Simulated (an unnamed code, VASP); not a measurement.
# Cross-check of GaN between VASP and the unnamed code, part 2 of 2

Aim: how closely do two programs agree when they are given the same cell, functional and k mesh? The cell is taken from a series of runs on this material, whose earlier steps may have relaxed, scaled, displaced or heated it; both programs get it as it stands.

VASP 6.6.1 and the unnamed code.

So far: Starting point; the unnamed code: relaxation of cell and atoms, r2SCAN.

### Step 3. VASP: relaxation of cell and atoms, r2SCAN

Level of this step: r2SCAN; plane waves and PAW (Ga_d, N) (VASP).

The same cell, functional, mesh and smearing now go to VASP, with its own data sets.

Lines of VASP's logs that name or quote its potential files are left out.

INCAR

```
SYSTEM = GaN
PREC = Accurate
ENCUT = 660
EDIFF = 1E-07
NELM = 120
ISMEAR = -1
SIGMA = 0.02
LREAL = .FALSE.
ALGO = Normal
METAGGA = R2SCAN
LASPH = .TRUE.
NBANDS = 15
LORBIT = 11
LWAVE = .FALSE.
LCHARG = .FALSE.
ISIF = 3
IBRION = 2
NSW = 80
EDIFFG = -0.005
GGA_COMPAT = .FALSE.
NELMIN = 4
EFERMI = MIDGAP
LMIXTAU = .TRUE.
KPAR = 2
```

POSCAR

```
GaN
1.0
    0.0000000000      2.2556706300      2.2556706300
    2.2556706300      0.0000000000      2.2556706300
    2.2556706300      2.2556706300      0.0000000000
Ga N
1 1
Direct
    0.0000000000      0.0000000000      0.0000000000
    0.7500000000      0.7500000000      0.7500000000
```

KPOINTS

```
Automatic mesh
0
Gamma
13 13 13
0 0 0
```

Potentials, in the order of the species: Ga_d and N (PBE family, release 64).

Launch:

```sh
$ mpirun -np 2 vasp_std
```

Numbers of over 12 decimals in the logs are rounded to 6 here.

The program printed:

```text
[banner, memory and clock lines left out]
running    2 mpi-ranks, on    1 nodes
 distrk:  each k-point on    1 cores,    2 groups
 distr:  one band on    1 cores,    1 groups

 POSCAR found type information on POSCAR GaN
 POSCAR found :  2 types and       2 ions
|                                                                             |
|               ----> ADVICE to this user running VASP <----                  |
|                                                                             |
|     You enforced a specific xc type in the INCAR file but a different       |
|     [... a line on the potential file left out ...]
|     I HOPE YOU KNOW WHAT YOU ARE DOING!                                     |
|                                                                             |

 LDA part: xc-table for (None), standard interpolation
 POSCAR, INCAR and KPOINTS ok, starting setup
 FFT: planning ... GRIDC
 FFT: planning ... GRID_SOFT
 FFT: planning ... GRID
 WAVECAR not read
 entering main loop
       N       E                     dE             d eps       ncg     rms          rms(c)
DAV:   1     0.881676724932E+02    0.88168E+02   -0.10950E+04  2735   0.254E+03
DAV:   2    -0.186207745110E+02   -0.10679E+03   -0.99263E+02  2849   0.402E+02
DAV:   3    -0.266962279187E+02   -0.80755E+01   -0.80235E+01  2842   0.932E+01
DAV:   4    -0.268092785911E+02   -0.11305E+00   -0.11301E+00  3202   0.122E+01
DAV:   5    -0.268108087854E+02   -0.15302E-02   -0.15302E-02  3042   0.129E+00    0.716E+00
DAV:   6    -0.215529418037E+02    0.52579E+01   -0.35676E+00  3780   0.456E+01    0.267E+00
DAV:   7    -0.219611318609E+02   -0.40819E+00   -0.67050E-01  3059   0.984E+00    0.178E+00
DAV:   8    -0.217639603676E+02    0.19717E+00   -0.33411E-01  2854   0.715E+00    0.139E+00
DAV:   9    -0.218137730023E+02   -0.49813E-01   -0.17750E-01  2520   0.517E+00    0.671E-01
DAV:  10    -0.218971908389E+02   -0.83418E-01   -0.52773E-02  2534   0.333E+00    0.312E-01
DAV:  11    -0.219039328164E+02   -0.67420E-02   -0.16929E-03  3335   0.496E-01    0.295E-01
DAV:  12    -0.219027196279E+02    0.12132E-02   -0.99027E-05  2604   0.121E-01    0.256E-01
DAV:  13    -0.218980125021E+02    0.47071E-02   -0.31237E-03  2919   0.645E-01    0.204E-01
DAV:  14    -0.218979940101E+02    0.18492E-04   -0.23044E-04  2961   0.183E-01    0.165E-01
DAV:  15    -0.218980129605E+02   -0.18950E-04   -0.48057E-06  3290   0.216E-02    0.157E-01
DAV:  16    -0.218980498878E+02   -0.36927E-04   -0.32937E-05  2835   0.857E-02    0.262E-02
DAV:  17    -0.218980529257E+02   -0.30380E-05   -0.10572E-05  3211   0.841E-02    0.169E-02
DAV:  18    -0.218980579908E+02   -0.50651E-05   -0.26881E-06  2828   0.223E-02    0.100E-02
DAV:  19    -0.218980588209E+02   -0.83010E-06   -0.27738E-06  3090   0.243E-02    0.166E-03
DAV:  20    -0.218980605035E+02   -0.16826E-05   -0.52462E-07  2751   0.822E-03    0.292E-03
DAV:  21    -0.218980605513E+02   -0.47790E-07   -0.11797E-07  2156   0.411E-03
   1 F= -.21898061E+02 E0= -.21898061E+02  d E =-.218981E+02
 curvature:   0.00 expect dE= 0.000E+00 dE for cont linesearch  0.000E+00
 trial: gam= 0.00000 g(F)=  0.147E-44 g(S)=  0.560E-03 ort = 0.000E+00 (trialstep = 0.100E+01)
 search vector abs. value=  0.560E-03
 bond charge predicted
       N       E                     dE             d eps       ncg     rms          rms(c)
DAV:   1    -0.219039542408E+02   -0.58937E-02   -0.67583E-02  2905   0.687E+00    0.467E-01
DAV:   2    -0.218992386358E+02    0.47156E-02   -0.60739E-03  3171   0.245E+00    0.214E-01
DAV:   3    -0.218980545827E+02    0.11841E-02   -0.11454E-03  2933   0.127E+00    0.603E-02
DAV:   4    -0.218981152039E+02   -0.60621E-04   -0.25860E-04  2849   0.185E-01    0.194E-02
DAV:   5    -0.218980849858E+02    0.30218E-04   -0.39616E-05  3372   0.109E-01    0.808E-03
DAV:   6    -0.218980883879E+02   -0.34021E-05   -0.76114E-06  3214   0.394E-02    0.224E-03
DAV:   7    -0.218980850248E+02    0.33631E-05   -0.18586E-06  2660   0.197E-02    0.264E-03
DAV:   8    -0.218980853000E+02   -0.27512E-06   -0.45194E-08  2198   0.240E-03    0.229E-03
DAV:   9    -0.218980833943E+02    0.19056E-05   -0.24867E-07  2560   0.813E-03    0.131E-04
DAV:  10    -0.218980838318E+02   -0.43742E-06   -0.20469E-08  1512   0.269E-03    0.819E-05
DAV:  11    -0.218980837112E+02    0.12059E-06   -0.51265E-09  1470   0.921E-04    0.632E-05
DAV:  12    -0.218980837038E+02    0.74201E-08   -0.19225E-09  1442   0.804E-04
   2 F= -.21898084E+02 E0= -.21898084E+02  d E =-.231524E-04
 trial-energy change:   -0.000023  1 .order    0.000008   -0.000560    0.000575
 step:   0.5337(harm=  0.4934)  dis= 0.00000  next Energy=   -21.898215 (dE=-0.154E-03)
 bond charge predicted
       N       E                     dE             d eps       ncg     rms          rms(c)
DAV:   1    -0.218995105651E+02   -0.14269E-02   -0.14796E-02  2905   0.324E+00    0.217E-01
DAV:   2    -0.218984788095E+02    0.10318E-02   -0.13067E-03  3178   0.113E+00    0.998E-02
DAV:   3    -0.218982170724E+02    0.26174E-03   -0.25505E-04  2926   0.601E-01    0.279E-02
DAV:   4    -0.218982141678E+02    0.29045E-05   -0.56000E-05  2841   0.853E-02    0.901E-03
DAV:   5    -0.218982134302E+02    0.73760E-06   -0.86794E-06  3345   0.521E-02    0.391E-03
DAV:   6    -0.218982106306E+02    0.27996E-05   -0.15765E-06  3266   0.192E-02    0.102E-03
DAV:   7    -0.218982146225E+02   -0.39919E-05   -0.40296E-07  2639   0.948E-03    0.122E-03
DAV:   8    -0.218982143561E+02    0.26636E-06   -0.11750E-08  1596   0.127E-03    0.986E-04
DAV:   9    -0.218982154332E+02   -0.10771E-05   -0.51896E-08  1960   0.412E-03    0.599E-05
DAV:  10    -0.218982152147E+02    0.21851E-06   -0.58630E-09  1393   0.126E-03    0.486E-05
DAV:  11    -0.218982152871E+02   -0.72380E-07   -0.14953E-09  1428   0.535E-04
   3 F= -.21898215E+02 E0= -.21898215E+02  d E =-.154736E-03
 curvature:  -0.25 expect dE=-0.888E-06 dE for cont linesearch -0.888E-06
 trial: gam= 0.00000 g(F)=  0.644E-45 g(S)=  0.362E-05 ort =-0.450E-04 (trialstep = 0.907E+00)
 search vector abs. value=  0.362E-05
 reached required accuracy - stopping structural energy minimisation
```

From OUTCAR (step 3):

```text
ion  position               nearest neighbor table
   1  0.000  0.000  0.000-   2 1.95   2 1.95   2 1.95   2 1.95
   2  0.750  0.750  0.750-   1 1.95   1 1.95   1 1.95   1 1.95

  LATTYP: Found a face centered cubic cell.
 ALAT       =     4.5113412600

 Subroutine GETGRP returns: Found 24 space group operations
 (whereof 24 operations were pure point group operations)

The static configuration has the point symmetry T_d .

 Found     84 irreducible k-points:

   k-points           NKPTS =     84   k-points in BZ     NKDIM =     84   number of bands    NBANDS=     15

   dimension x,y,z NGX =    28 NGY =   28 NGZ =   28
   dimension x,y,z NGXF=    56 NGYF=   56 NGZF=   56

   ENCUT  =  660.0 eV  48.51 Ry    6.96 a.u.   6.68  6.68  6.68*2*pi/ulx,y,z

   NELECT =      18.0000    total number of electrons

 k-points in reciprocal lattice and weights: Automatic mesh
   0.00000000  0.00000000  0.00000000       0.000
   0.07692308  0.00000000  0.00000000       0.004
   0.15384615  0.00000000  0.00000000       0.004
   0.23076923  0.00000000  0.00000000       0.004
   0.30769231  0.00000000  0.00000000       0.004
   0.38461538  0.00000000  0.00000000       0.004
   0.46153846  0.00000000  0.00000000       0.004
   0.07692308  0.07692308  0.00000000       0.003
   0.15384615  0.07692308  0.00000000       0.011
[...]
-0.30769231  0.46153846  0.15384615       0.011
  -0.30769231  0.46153846  0.23076923       0.011

 average (electrostatic) potential at core
       1 -68.3068       2 -64.9789

 E-fermi :   6.0831

 k-point     1 :       0.0000    0.0000    0.0000
  band No.  band energies     occupation
    ...
      5      -8.4597      2.00000
      6      -8.4597      2.00000
      7       5.0217      2.00000
      8       5.0217      2.00000
      9       5.0217      2.00000
     10       7.1446      0.00000
     11      16.0291      0.00000
     12      16.0291      0.00000
     13      16.0291      0.00000
     14      23.5832      0.00000
    ...

 k-point     2 :       0.0769    0.0000    0.0000
  band No.  band energies     occupation
    ...
      5      -8.4606      2.00000
      6      -8.4606      2.00000
      7       4.3035      2.00000
      8       4.9556      2.00000
      9       4.9556      2.00000
     10       7.7209      0.00000
     11      15.7094      0.00000
     12      16.1354      0.00000
     13      16.1354      0.00000
     14      23.6492      0.00000
    ...

 k-point     3 :       0.1538    0.0000    0.0000
  band No.  band energies     occupation
    ...
      5      -8.4612      2.00000
      6      -8.4612      2.00000
      7       2.9542      2.00000
      8       4.7795      2.00000
      9       4.7795      2.00000
     10       8.6421      0.00000
     11      15.0775      0.00000
     12      16.3628      0.00000
     13      16.3629      0.00000
     14      22.7559      0.00000
    ...

  Total        0.0070739      0.0070739      0.0070739      0.0000000     -0.0000000     -0.0000000
  in kB        0.4954363      0.4954363      0.4954363      0.0000000     -0.0000000     -0.0000000
  external PRESSURE =       0.4954363 kB  Pullay stress =       0.0000000 kB

  energy-cutoff  :      660.00
  volume of cell :       22.88
      direct lattice vectors                 reciprocal lattice vectors
     0.000000000  2.253115520  2.253115520    -0.221914942  0.221914942  0.221914942
     2.253115520 -0.000000000  2.253115520     0.221914942 -0.221914942  0.221914942
     2.253115520  2.253115520 -0.000000000     0.221914942  0.221914942 -0.221914942

 POSITION                                       TOTAL-FORCE (eV/Angst)
 -----------------------------------------------------------------------------------
      0.00000      0.00000      0.00000         0.000000      0.000000      0.000000
      3.37967      3.37967      3.37967        -0.000000     -0.000000     -0.000000
 -----------------------------------------------------------------------------------
    total drift:                                0.000001      0.000001      0.000001

  FREE ENERGIE OF THE ION-ELECTRON SYSTEM (eV)
  ---------------------------------------------------
  free  energy   TOTEN  =       -21.8982152871 eV

  energy  without entropy=      -21.8982152871  energy(sigma->0) =      -21.89821529

 reached required accuracy - stopping structural energy minimisation

 total charge
# of ion       s       p       d       tot
------------------------------------------
    1        0.757   0.879  10.190  11.825
    2        1.229   2.536   0.000   3.765
--------------------------------------------------
tot          1.986   3.415  10.190  15.590

[... 3 further parts left out ...]
```

### Step 4. Comparison

Known differences besides the potentials themselves: VASP keeps PBE cores, the unnamed code makes them for the functional; the cutoff is 600 eV in the unnamed code and 660 eV in VASP; the unnamed code adds a Pulay correction to the stress that steers its cell, VASP none. Total energies have different zeros and are not compared.

Both answers:

| quantity | unnamed code | VASP | difference |
| --- | --- | --- | --- |
| volume (Å³) | 22.75 | 22.88 | -0.55 % |
| edge a after relaxation, in the typed setting (Å) | 3.180 | 3.186 | -0.19 % |

### Step 5. Results

```json
{
 "difference in volume (relaxation of cell and atoms, r2SCAN)": "-0.55 %"
}
```

The difference in volume is -0.55 % (relaxation of cell and atoms, r2SCAN), within the 1.2 % picked in this series as the mark of a large difference, as far as the stopping tolerances let one tell. Such differences can come from data sets, numerical settings and the points named under the comparisons, not from the functional's error against experiment.

[Lines on the potential files, build, host, timing and source positions are cut from VASP's logs without a mark.]

[Logs are printed without paths, hosts, clocks, repeated set-up lines and the standing remarks that a program may print on its own settings, such as how far it seeks lower states.]

[Hosts, paths, dates, database ids (printed as entryN), source tags and the programs' standing remarks are cut or masked in the printed files.]

[VASP runs that did not converge can be left out without a line of their own.]
